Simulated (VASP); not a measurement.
## From one sheet to two: 2H-MoS2 monolayer

Aim: relax 2H-MoS2 monolayer, place its levels against the vacuum, then find how two sheets stack and bind.

Method: optB86b-vdW, no spin polarisation; plane waves and PAW (Mo, S), in the first sound run; inputs show where later runs differ, in VASP 6.6.1.

Report form: the programs' logs are mostly left out.

## (1) Starting point

The cell holds 3 atoms: 1 Mo and 2 S. Cell: a = 3.180 Å, b = 3.180 Å, c = 22.000 Å, α = 90.0°, β = 90.0°, γ = 120.0°. Vacuum lies along c.

As a file:

```
Mo S
1.0
     3.18000    0.00000    0.00000
    -1.59000    2.75396    0.00000
     0.00000    0.00000   22.00000
Mo S
1 2
Direct
  0.33333 0.66667 0.50000
  0.66667 0.33333 0.42886
  0.66667 0.33333 0.57114
```

## (2) Relaxing the monolayer

The sheet's cell relaxes in its plane with the atoms, while the vacuum is kept.

File INCAR:

```
SYSTEM = MoS2
PREC = Normal
ENCUT = 350
EDIFF = 1E-06
NELM = 120
ISMEAR = 0
SIGMA = 0.03
LREAL = .FALSE.
ALGO = Normal
GGA = MK
AGGAC = 0
LUSE_VDW = .TRUE.
PARAM1 = 0.1234
PARAM2 = 1
LASPH = .TRUE.
NBANDS = 15
LORBIT = 11
LWAVE = .FALSE.
LCHARG = .FALSE.
KPAR = 4
IBRION = 2
NSW = 50
ISIF = 3
EDIFFG = -0.015
POTIM = 0.4
IDIPOL = 3
LDIPOL = .TRUE.
DIPOL = 0.5 0.5 0.5
LATTICE_CONSTRAINTS = .TRUE. .TRUE. .FALSE.
```

File POSCAR:

```
MoS2
1.0
    3.1800000000      0.0000000000      0.0000000000
   -1.5900000000      2.7539607840      0.0000000000
    0.0000000000      0.0000000000     22.0000000000
Mo S
1 2
Direct
    0.3333333333      0.6666666667      0.5000000000
    0.6666666667      0.3333333333      0.4288636364
    0.6666666667      0.3333333333      0.5711363636
```

File KPOINTS:

```
Automatic mesh
0
Gamma
12 12 1
0 0 0
```

The projector-augmented-wave data sets are Mo and S (PBE family, release 64).

The run is started by

```console
$ mpirun -np 4 vasp_std
```

Elapsed: 67 s, on 4 MPI ranks of AMD EPYC 9R45, shared host; peak memory 1.4 GiB.

This run has no spin polarisation, although Mo can carry a moment. The gap is read on the k-mesh alone, so it is an upper bound where the band edges lie off the mesh. The PAW data sets were made with PBE, which is usual practice but a small mismatch for other functionals. The data set Mo keeps the semicore shell frozen, which is cheaper and a little less accurate. The run keeps the 12 symmetry operations of its start, so it cannot find a distortion of lower symmetry.

Relaxation path:

| step | energy less that of the first step (eV) | largest force (eV/Å) | pressure (GPa) | volume (Å³) |
| --- | --- | --- | --- | --- |
| 1 | 0.0000 | 0.0182 | -0.28 | 192.67 |
| 2 | -0.0019 | 0.1440 | 0.24 | 190.16 |
| 3 | -0.0023 | 0.1055 | 0.09 | 190.92 |
| 4 | -0.0029 | 0.0440 | 0.03 | 190.66 |
| 5 | -0.0030 | 0.0094 | 0.00 | 190.52 |

| cell as run | before | after | change |
| --- | --- | --- | --- |
| a (Å) | 3.180 | 3.162 | -0.6 % |
| b (Å) | 3.180 | 3.162 | -0.6 % |

Final coordinates:

```xyz
3
Lattice="3.1623 0.0000 0.0000 -1.5811 2.7386 0.0000 0.0000 0.0000 22.0000" Properties=species:S:1:pos:R:3
Mo    0.0000    1.8257   11.0000
S     1.5811    0.9129    9.4284
S     1.5811    0.9129   12.5716
```

This step gave:

| Property | Result |
| --- | --- |
| electronic cycles | 47 |
| electrons | 18 |
| free energy (TOTEN) | -16.58 eV |
| Fermi energy | -2.809 eV |
| metallic | no |
| dipole moment | 0, 0, 0 e·Å |
| gap on the k-mesh | 1.754 eV |
| least direct gap on the k-mesh | 1.754 eV |

The run ended after 5 ionic steps, 0.003 eV below its first step, once forces and stress met EDIFFG = -0.015.

## (3) A second relaxation

The plane waves were chosen for the start cell, so the relaxation is repeated from its end.

Edit INCAR of step 2 so:

```diff
@@ -21,3 +21,3 @@
 IBRION = 2
-NSW = 50
+NSW = 30
 ISIF = 3
```

File POSCAR:

```
MoS2
1.0
    3.1622533470      0.0000000000      0.0000000000
   -1.5811266735      2.7385917316      0.0000000000
    0.0000000000      0.0000000000     22.0000000000
Mo S
1 2
Direct
    0.3333333333      0.6666666667      0.5000000000
    0.6666666667      0.3333333333      0.4285638535
    0.6666666667      0.3333333333      0.5714361465
```

KPOINTS is that of step 2.

The run is started by

```console
$ mpirun -np 4 vasp_std
```

Run time: 22 s. Hardware: 4 MPI ranks; peak memory 1.2 GiB.

Little changed from the start: no atom moved by 0.005 Å and no cell edge by 0.1 %.

Numbers from this step:

```
electronic cycles : 23
Fermi energy      : -2.802 eV
```

The start already met the threshold, so nothing moved.

## (4) Potential and states of the slab

A static run writes the electrostatic potential without exchange and correlation (LVHAR), which is flat in the vacuum and gives the level to count from. The dipole correction cancels the field that unlike faces would set up across the vacuum.

File INCAR:

```
SYSTEM = MoS2
PREC = Normal
ENCUT = 350
EDIFF = 1E-06
NELM = 120
ISMEAR = 0
SIGMA = 0.03
LREAL = .FALSE.
ALGO = Fast
GGA = MK
AGGAC = 0
LUSE_VDW = .TRUE.
PARAM1 = 0.1234
PARAM2 = 1
LASPH = .TRUE.
NBANDS = 15
LORBIT = 11
LWAVE = .FALSE.
LCHARG = .TRUE.
IDIPOL = 3
LDIPOL = .TRUE.
DIPOL = 0.5 0.5 0.5
LVHAR = .TRUE.
LVACPOTAV = .TRUE.
NEDOS = 1500
LELF = .TRUE.
```

POSCAR is that of step 3.

KPOINTS is that of step 3.

File KPOINTS_OPT:

```
Line mode
14
Line-mode
Reciprocal
  0.00000000   0.00000000   0.00000000 GAMMA
  0.50000000   0.00000000   0.00000000 M

  0.50000000   0.00000000   0.00000000 M
  0.33333333   0.33333333   0.00000000 K

  0.33333333   0.33333333   0.00000000 K
  0.00000000   0.00000000   0.00000000 GAMMA
```

The run is started by

```console
$ mpirun -np 4 vasp_std
```

Run time: 11 s. Hardware: 4 MPI ranks; peak memory 0.78 GiB; 41 s of CPU time.

Numbers from this step:

- electronic cycles: 22
- Fermi energy: -2.815 eV
- least gap on mesh and path: 1.754 eV
- least direct gap on mesh and path: 1.754 eV
- vacuum levels: 3.137, 3.137 eV
- ionisation potentials of the upper and lower face: 6.087, 6.087 eV
- electron affinities of the upper and lower face: 4.332, 4.332 eV

Electronic bands along the path, in eV, zero at the valence-band top; v1 is the highest filled band, c1 the lowest empty one:

| point | v4 | v3 | v2 | v1 | c1 | c2 | c3 | c4 |
| --- | --- | --- | --- | --- | --- | --- | --- | --- |
| Γ | -1.82 | -1.41 | -1.41 | -0.10 | 2.85 | 2.85 | 3.05 | 3.05 |
| 0.54 of the way | -2.51 | -1.58 | -1.41 | -0.84 | 2.15 | 2.34 | 3.05 | 3.90 |
| M | -3.11 | -1.90 | -0.86 | -0.64 | 2.27 | 2.77 | 3.94 | 4.31 |
| 0.46 of the way | -3.13 | -2.16 | -1.90 | -0.31 | 2.21 | 3.01 | 3.55 | 4.40 |
| K | -3.51 | -2.89 | -2.18 | 0.00 | 1.75 | 3.00 | 3.54 | 4.94 |
| 0.46 of the way | -3.25 | -1.98 | -1.10 | -0.79 | 1.91 | 2.52 | 2.78 | 4.28 |
| Γ | -1.82 | -1.41 | -1.41 | -0.10 | 2.85 | 2.85 | 3.05 | 3.05 |

Of the projections kept (Mo, S), the largest for each band there; the rest of the weight can lie on other orbitals:

| point | v4 | v3 | v2 | v1 | c1 | c2 | c3 | c4 |
| --- | --- | --- | --- | --- | --- | --- | --- | --- |
| Γ | S 0.89 | Mo 0.65 | Mo 0.65 | Mo 0.81 | S 0.52 | S 0.52 | S 0.60 | S 0.60 |
| M | Mo 0.60 | S 0.70 | S 0.79 | Mo 0.72 | Mo 0.96 | Mo 0.91 | Mo 0.64 | Mo 0.60 |
| K | S 0.59 | S 0.80 | S 0.60 | Mo 0.85 | Mo 0.92 | Mo 0.78 | Mo 0.80 | Mo 0.70 |
| Γ | S 0.89 | Mo 0.65 | Mo 0.65 | Mo 0.81 | S 0.52 | S 0.52 | S 0.60 | S 0.60 |

Zero at the Fermi level. The planar average of the electrostatic potential by height:

| height (Å) | planar average of the electrostatic potential (eV) |
| --- | --- |
| 0 | 5.95 |
| 1 | 5.95 |
| 2 | 5.95 |
| 3 | 5.95 |
| 4 | 5.95 |
| 5 | 5.95 |
| 6 | 5.95 |
| 7 | 5.92 |
| 8 | 5.34 |
| 9 | -7.19 |
| 10 | -7.05 |
| 11 | -8.38 |
| 12 | -7.05 |
| 13 | -7.19 |
| 14 | 5.34 |
| 15 | 5.92 |
| 16 | 5.95 |
| 17 | 5.95 |
| 18 | 5.95 |
| 19 | 5.95 |
| 20 | 5.95 |
| 21 | 5.95 |

Density of states in the PAW spheres, an atom over height of the layer and energy from the Fermi level.

Ten even steps from '_' (0.00 states/eV) to '@' (1.67 states/eV), each cell a mean:
```
______
______
__**__
..@@..
::--::
------
==++==
::++::
..--..
--##--
::++::
==##==
..::..
......
--**--
::++::
__..__
______
______
______
______
______
```
Columns: height of the layer (Å) from 9.4 to 12.6; rows upwards: energy from the Fermi level (eV) from -7.9 to 0.5.

Valence density in the ca plane at fractional y = 0.333, with atoms of S within 0.2 Å of it. It is the smooth field of the valence electrons, not physical close to the nuclei.

Values in units of 1e-1 e/Å³, 5 rows by 16 columns, each cell a mean:
```
0.0 0.0 0.0 0.0 0.0 0.2 4.5 9.2 4.0 5.1 9.1 3.0 0.1 0.0 0.0 0.0
0.0 0.0 0.0 0.0 0.0 0.4 7.4 6.5 4.7 6.5 6.5 5.4 0.2 0.0 0.0 0.0
0.0 0.0 0.0 0.0 0.0 0.2 4.6 9.1 4.0 5.2 9.1 3.1 0.1 0.0 0.0 0.0
0.0 0.0 0.0 0.0 0.0 0.1 1.1 3.0 3.5 3.3 2.8 0.7 0.1 0.0 0.0 0.0
0.0 0.0 0.0 0.0 0.0 0.1 1.0 2.8 3.4 3.2 2.6 0.7 0.0 0.0 0.0 0.0
```
Columns run along c (16.0 Å, from fractional 0.10 to 0.83 of the cell), rows up along a (3.2 Å). Atoms in or near the plane, at fractional coordinates: S at (0.43, 0.67), S at (0.57, 0.67).

ELF in the ca plane at fractional y = 0.333, with atoms of S within 0.2 Å of it. It is the smooth field of the valence electrons, not physical close to the nuclei.

Values, 5 rows by 16 columns, each cell a mean:
```
0.00 0.00 0.00 0.00 0.00 0.36 0.83 0.79 0.49 0.47 0.79 0.84 0.42 0.00 0.00 0.00
0.00 0.00 0.00 0.00 0.10 0.60 0.92 0.56 0.51 0.50 0.56 0.92 0.50 0.03 0.00 0.00
0.00 0.00 0.00 0.00 0.01 0.38 0.81 0.79 0.48 0.46 0.79 0.82 0.38 0.01 0.00 0.00
0.00 0.00 0.00 0.00 0.00 0.07 0.25 0.43 0.22 0.22 0.43 0.25 0.08 0.01 0.00 0.00
0.00 0.00 0.00 0.00 0.00 0.10 0.25 0.43 0.22 0.22 0.43 0.25 0.05 0.01 0.00 0.00
```
Columns run along c (16.0 Å, from fractional 0.10 to 0.83 of the cell), rows up along a (3.2 Å). Atoms in or near the plane, at fractional coordinates: S at (0.43, 0.67), S at (0.57, 0.67).

The map of layer states is cut here 0.5 eV above the Fermi level, so it leaves out the states above that.

The vacuum level lies 6.09 eV above the highest filled level at the upper face; both faces agree, as the slab has next to no dipole.

The program found no field-free point at its default tolerance, but its printed level agrees with the flat part of the planar average.

## (5) The slab in a field, field -0.1

A field across the slab, with the atoms held, gives the electronic response: the dipole changes linearly with the field, and the energy has a linear term from the slab's own dipole and a quadratic one from its polarisability.

Edit INCAR of step 4 so:

```diff
@@ -18,3 +18,4 @@
 LWAVE = .FALSE.
-LCHARG = .TRUE.
+LCHARG = .FALSE.
+KPAR = 4
 IDIPOL = 3
@@ -22,5 +23,2 @@
 DIPOL = 0.5 0.5 0.5
-LVHAR = .TRUE.
-LVACPOTAV = .TRUE.
-NEDOS = 1500
-LELF = .TRUE.
+EFIELD = -0.1
```

POSCAR is that of step 4.

KPOINTS is that of step 4.

The run is started by

```console
$ mpirun -np 4 vasp_std
```

Wall time 21 s (4 MPI ranks); peak memory 1.2 GiB.

This step gave:

```
Fermi energy  : -2.753 eV
dipole moment : 0, 0, -0.02467 e·Å
```

VASP counts the dipole in electrons times Å, so a positive number points the physical dipole along −c. A positive EFIELD is likewise a physical field along −c.

Energy at zero smearing: -16.57798 eV.

## (6) The slab in a field, field 0.1

Edit INCAR of step 5 so:

```diff
@@ -23,2 +23,2 @@
 DIPOL = 0.5 0.5 0.5
-EFIELD = -0.1
+EFIELD = 0.1
```

POSCAR is that of step 5.

KPOINTS is that of step 5.

The run is started by

```console
$ mpirun -np 4 vasp_std
```

The job ended after 21 s (4 MPI ranks; peak memory 1.2 GiB; 80 s of CPU time).

Numbers from this step:

```
Fermi energy  : -2.751 eV
dipole moment : 0, 0, 0.02467 e·Å
```

Energy at zero smearing: -16.57798 eV.

## (7) With spin-orbit coupling

This step: optB86b-vdW, spin-orbit coupling, no spin polarisation; plane waves and PAW (Mo, S) (VASP 6.6.1).

For heavy elements spin-orbit coupling shifts the highest filled levels.

Edit INCAR of step 6 so:

```diff
@@ -15,4 +15,8 @@
 LASPH = .TRUE.
-NBANDS = 15
-LORBIT = 11
+LNONCOLLINEAR = .TRUE.
+MAGMOM = 0 0 0 0 0 0 0 0 0
+NBANDS = 30
+GGA_COMPAT = .FALSE.
+LSORBIT = .TRUE.
+LMAXMIX = 4
 LWAVE = .FALSE.
@@ -23,2 +27 @@
 DIPOL = 0.5 0.5 0.5
-EFIELD = 0.1
```

POSCAR is that of step 6.

KPOINTS is that of step 6.

KPOINTS_OPT is that of step 4.

The run is started by

```console
$ mpirun -np 4 vasp_ncl
```

The job ended after 57 s (4 MPI ranks; peak memory 2.1 GiB).

This step gave:

```
electronic cycles                 : 21
free energy (TOTEN)               : -16.59 eV
Fermi energy                      : -2.750 eV
least gap on mesh and path        : 1.675 eV
least direct gap on mesh and path : 1.675 eV
dipole moment                     : 0, 0, 0 e·Å
```

On-site spin-orbit energy by atom:

| atom | on-site spin-orbit energy (eV) |
| --- | --- |
| Mo1 | -0.0273 |
| S2 | -0.0023 |
| S3 | -0.0023 |

Electronic bands along the path, in eV, zero at the valence-band top; v1 is the highest filled band, c1 the lowest empty one:

| point | v4 | v3 | v2 | v1 | c1 | c2 | c3 | c4 |
| --- | --- | --- | --- | --- | --- | --- | --- | --- |
| Γ | -1.45 | -1.45 | -0.17 | -0.17 | 2.73 | 2.73 | 2.81 | 2.81 |
| 0.54 of the way | -1.48 | -1.48 | -0.91 | -0.91 | 2.07 | 2.07 | 2.27 | 2.27 |
| M | -0.94 | -0.94 | -0.70 | -0.70 | 2.19 | 2.19 | 2.70 | 2.70 |
| 0.46 of the way | -1.97 | -1.97 | -0.44 | -0.33 | 2.11 | 2.16 | 2.86 | 3.00 |
| K | -2.27 | -2.24 | -0.15 | 0.00 | 1.68 | 1.68 | 2.91 | 2.95 |
| 0.46 of the way | -1.19 | -1.16 | -0.91 | -0.82 | 1.80 | 1.87 | 2.44 | 2.45 |
| Γ | -1.45 | -1.45 | -0.17 | -0.17 | 2.73 | 2.73 | 2.81 | 2.81 |

The path shows a direct gap of 1.68 eV (valence top at K, conduction bottom at K).

## (8) A rigid stacking

This step: optB86b-vdW, no spin polarisation; plane waves and PAW (Mo, S) (VASP 6.6.1).

System of this step: bilayer of 2H-MoS2 monolayer. The cell holds 6 atoms: 2 Mo and 4 S. Its edges and angles: a = 3.162 Å, b = 3.162 Å, c = 26.386 Å, α = 90.0°, β = 90.0°, γ = 120.0°. upper sheet same orientation, shifted by (0.00, 0.00). Vacuum lies along c.

Two rigid sheets are set at a typed distance in several high-symmetry stackings, to find where to start. The upper sheet is shifted or turned in the plane and never flipped over.

File INCAR:

```
SYSTEM = MoS2
PREC = Normal
ENCUT = 350
EDIFF = 1E-05
NELM = 120
ISMEAR = 0
SIGMA = 0.03
LREAL = .FALSE.
ALGO = Fast
GGA = MK
AGGAC = 0
LUSE_VDW = .TRUE.
PARAM1 = 0.1234
PARAM2 = 1
LASPH = .TRUE.
NBANDS = 24
LORBIT = 11
LWAVE = .FALSE.
LCHARG = .FALSE.
KPAR = 4
IDIPOL = 3
LDIPOL = .TRUE.
DIPOL = 0.5 0.5 0.5
```

File POSCAR:

```
MoS2
1.0
    3.1622533470      0.0000000000      0.0000000000
   -1.5811266735      2.7385917316      0.0000000000
    0.0000000000      0.0000000000     26.3863808920
Mo S
2 4
Direct
    0.3333333300      0.6666666700      0.3816967300
    0.3333333300      0.6666666700      0.6183032700
    0.6666666700      0.3333333300      0.3221358800
    0.6666666700      0.3333333300      0.4412575800
    0.6666666700      0.3333333300      0.5587424200
    0.6666666700      0.3333333300      0.6778641200
```

KPOINTS is that of step 7.

The run is started by

```console
$ mpirun -np 4 vasp_std
```

Run time: 18 s. Hardware: 4 MPI ranks; peak memory 1.4 GiB.

This step gave:

```
electronic cycles              : 15
electrons                      : 36
free energy (TOTEN)            : -33.21 eV
Fermi energy                   : -0.2106 eV
gap on the k-mesh              : 1.182 eV
least direct gap on the k-mesh : 1.713 eV
```

Force by atom:

| atom | x (eV/Å) | y (eV/Å) | z (eV/Å) | size |
| --- | --- | --- | --- | --- |
| Mo1 | 0.000 | 0.000 | -0.072 | 0.072 |
| Mo2 | 0.000 | 0.000 | 0.072 | 0.072 |
| S3 | 0.000 | 0.000 | -0.017 | 0.017 |
| S4 | 0.000 | 0.000 | -0.363 | 0.363 |
| S5 | 0.000 | 0.000 | 0.363 | 0.363 |
| S6 | 0.000 | 0.000 | 0.017 | 0.017 |

Energy at zero smearing: -33.21418 eV.

## (9) A rigid stacking

INCAR is that of step 8.

File POSCAR:

```
MoS2
1.0
    3.1622533470      0.0000000000      0.0000000000
   -1.5811266735      2.7385917316      0.0000000000
    0.0000000000      0.0000000000     26.3863808920
Mo S
2 4
Direct
    0.3333333300      0.6666666700      0.3816967300
    0.6666666700      0.3333333300      0.6183032700
    0.6666666700      0.3333333300      0.3221358800
    0.6666666700      0.3333333300      0.4412575800
    0.0000000000      1.0000000000      0.5587424200
    0.0000000000      1.0000000000      0.6778641200
```

KPOINTS is that of step 8.

The run is started by

```console
$ mpirun -np 4 vasp_std
```

Wall time 19 s (4 MPI ranks); peak memory 1.4 GiB; 74 s of CPU time.

Energy at zero smearing: -33.37443 eV.

## (10) A rigid stacking

INCAR is that of step 9.

Edit POSCAR of step 9 so:

```diff
@@ -12,3 +12,3 @@
     0.6666666700      0.3333333300      0.4412575800
-    0.0000000000      1.0000000000      0.5587424200
-    0.0000000000      1.0000000000      0.6778641200
+    0.3333333300      0.6666666700      0.5587424200
+    0.3333333300      0.6666666700      0.6778641200
```

KPOINTS is that of step 9.

The run is started by

```console
$ mpirun -np 4 vasp_std
```

The job ended after 23 s (4 MPI ranks; peak memory 1.4 GiB).

Energy at zero smearing: -33.37582 eV.

## (11) A rigid stacking

INCAR is that of step 10.

File POSCAR:

```
MoS2
1.0
    3.1622533470      0.0000000000      0.0000000000
   -1.5811266735      2.7385917316      0.0000000000
    0.0000000000      0.0000000000     26.3863808920
Mo S
2 4
Direct
    0.3333333300      0.6666666700      0.3816967300
    0.0000000000      1.0000000000      0.6183032700
    0.6666666700      0.3333333300      0.3221358800
    0.6666666700      0.3333333300      0.4412575800
    0.6666666700      0.3333333300      0.5587424200
    0.6666666700      0.3333333300      0.6778641200
```

KPOINTS is that of step 10.

The run is started by

```console
$ mpirun -np 4 vasp_std
```

The job ended after 21 s (4 MPI ranks; peak memory 1.4 GiB; 79 s of CPU time).

Energy at zero smearing: -33.22920 eV.

## (12) A rigid stacking

INCAR is that of step 11.

File POSCAR:

```
MoS2
1.0
    3.1622533470      0.0000000000      0.0000000000
   -1.5811266735      2.7385917316      0.0000000000
    0.0000000000      0.0000000000     26.3863808920
Mo S
2 4
Direct
    0.3333333300      0.6666666700      0.3816967300
    0.3333333300      0.6666666700      0.6183032700
    0.6666666700      0.3333333300      0.3221358800
    0.6666666700      0.3333333300      0.4412575800
    1.0000000000      0.0000000000      0.5587424200
    1.0000000000      0.0000000000      0.6778641200
```

KPOINTS is that of step 11.

The run is started by

```console
$ mpirun -np 4 vasp_std
```

Run time: 18 s. Hardware: 4 MPI ranks; peak memory 1.4 GiB; 69 s of CPU time.

Energy at zero smearing: -33.36054 eV.

## (13) Relaxing the bilayer

The lowest stacking relaxes at the monolayer's lattice.

Edit INCAR of step 12 so:

```diff
@@ -3,3 +3,3 @@
 ENCUT = 350
-EDIFF = 1E-05
+EDIFF = 1E-07
 NELM = 120
@@ -20,2 +20,8 @@
 KPAR = 4
+IBRION = 2
+NSW = 70
+ISIF = 2
+EDIFFG = -0.004
+POTIM = 0.8
+MAXMIX = 40
 IDIPOL = 3
```

File POSCAR:

```
MoS2
1.0
    3.1622533470      0.0000000000      0.0000000000
   -1.5811266735      2.7385917316      0.0000000000
    0.0000000000      0.0000000000     26.3863808920
Mo S
2 4
Direct
    0.3333333300      0.6666666700      0.3816967300
    0.6666666700      0.3333333300      0.6183032700
    0.6666666700      0.3333333300      0.3221358800
    0.6666666700      0.3333333300      0.4412575800
    0.3333333300      0.6666666700      0.5587424200
    0.3333333300      0.6666666700      0.6778641200
```

KPOINTS is that of step 12.

The run is started by

```console
$ mpirun -np 4 vasp_std
```

Wall time 4.9 min (4 MPI ranks); peak memory 1.4 GiB; 19 min of CPU time.

Step by step:

| step | energy less that of the first step (eV) | largest force (eV/Å) |
| --- | --- | --- |
| 1 | 0.0000 | 0.0543 |
| 2 | 0.0001 | 0.0823 |
| 3 | -0.0001 | 0.0239 |
| 4 | -0.0001 | 0.0276 |
| 5 | -0.0002 | 0.0101 |
| 6 | -0.0002 | 0.0115 |
| 7 | -0.0002 | 0.0111 |
| 8 | -0.0002 | 0.0117 |
| 9 | -0.0003 | 0.0221 |
| 10 | -0.0004 | 0.0477 |
| 11 | -0.0004 | 0.0471 |
| 12 | -0.0004 | 0.0464 |
| 13 | -0.0004 | 0.0444 |
| 14 | -0.0004 | 0.0416 |
| 15 | -0.0005 | 0.0359 |
| 16 | -0.0005 | 0.0298 |
| 17 | -0.0005 | 0.0318 |
| 18 | -0.0006 | 0.0240 |
| 19 | -0.0006 | 0.0071 |
| 20 | -0.0006 | 0.0057 |
| 21 | -0.0006 | 0.0057 |
| 22 | -0.0006 | 0.0033 |

The atoms that moved most (Å):

| atom | dx | dy | dz | length |
| --- | --- | --- | --- | --- |
| S4 | 0.000 | 0.000 | 0.027 | 0.027 |
| S5 | 0.000 | 0.000 | -0.027 | 0.027 |
| Mo1 | 0.000 | 0.000 | 0.024 | 0.024 |
| Mo2 | 0.000 | 0.000 | -0.024 | 0.024 |
| S6 | 0.000 | 0.000 | -0.024 | 0.024 |
| S3 | 0.000 | 0.000 | 0.024 | 0.024 |

The relaxed structure:

```xyz
6
Lattice="3.1623 0.0000 0.0000 -1.5811 2.7386 0.0000 0.0000 0.0000 26.3864" Properties=species:S:1:pos:R:3
Mo    0.0000    1.8257   10.0961
Mo    1.5811    0.9129   16.2903
S     1.5811    0.9129    8.5241
S     1.5811    0.9129   11.6700
S     0.0000    1.8257   14.7164
S     0.0000    1.8257   17.8623
```

This step gave:

* electronic cycles: 203
* free energy (TOTEN): -33.38 eV
* Fermi energy: -0.3265 eV
* dipole moment: 0, 0, 0 e·Å
* gap on the k-mesh: 1.302 eV
* least direct gap on the k-mesh: 1.722 eV

The run ended after 22 ionic steps, 0.001 eV below its first step, once the forces on the free atoms met EDIFFG = -0.004.

(Continued in part 2 of 2.)

[Lines on the potential files, build, host, timing and source positions are cut from VASP's logs without a mark.]

[Logs are printed without paths, hosts, clocks, repeated set-up lines and the standing remarks that a program may print on its own settings, such as how far it seeks lower states.]

[Hosts, paths, dates, database ids (printed as entryN), source tags and the programs' standing remarks are cut or masked in the printed files.]

[Runs that stopped without an error message from VASP are left out.]

[In band tables of VASP the shares of atoms and orbitals are scaled to a sum of 1 inside the atoms' spheres.]
